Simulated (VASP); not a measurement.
These are MS2 meta-GGA, VASP's PBE PAW potentials (set 64) (plane waves; VASP) values and carry that method's errors.

VASP ran on this input.

KPOINTS:
```
Automatic mesh
0
Gamma
15 15 9
0 0 0
```

### POSCAR
```
Os
1.0
  1.3756211730  -2.3826454101   0.0000000000
  1.3756211730   2.3826454101   0.0000000000
  0.0000000000   0.0000000000   4.3398269293
Os
2
Direct
  0.3333330000   0.6666670000   0.2500000000
  0.6666670000   0.3333330000   0.7500000000
```

**INCAR**
```
ALGO=Normal
EDIFF=1E-7
EDIFFG=-0.01
ENCUT=520
IBRION=2
ISIF=4
ISMEAR=1
LASPH=.TRUE.
LCHARG=.FALSE.
LMAXMIX=6
LMIXTAU=.TRUE.
LREAL=.FALSE.
LWAVE=.FALSE.
METAGGA=MS2
NELM=100
NSW=30
PREC=Accurate
SIGMA=0.1
SYSTEM=Os
```

POTCAR, in this order: Os (PBE.64 set). Program: vasp_std.

**Question.** What will the output report for the number of irreducible k-points (NKPTS), largest plane-wave count, number of space-group operations, FFT grid (NGX, NGY, NGZ)?

**Answer.** 
```json
{
 "number of irreducible k-points (NKPTS)": "135",
 "largest_plane_wave_count": "781",
 "number_of_space_group_operations": "24",
 "FFT grid (NGX, NGY, NGZ)": "20 × 20 × 32"
}
```

The compound is Os in the hcp structure. This cell is one point of a volume scan, at 1.03 of the reference volume. Symmetry was kept, so distortions that lower it aren't found.
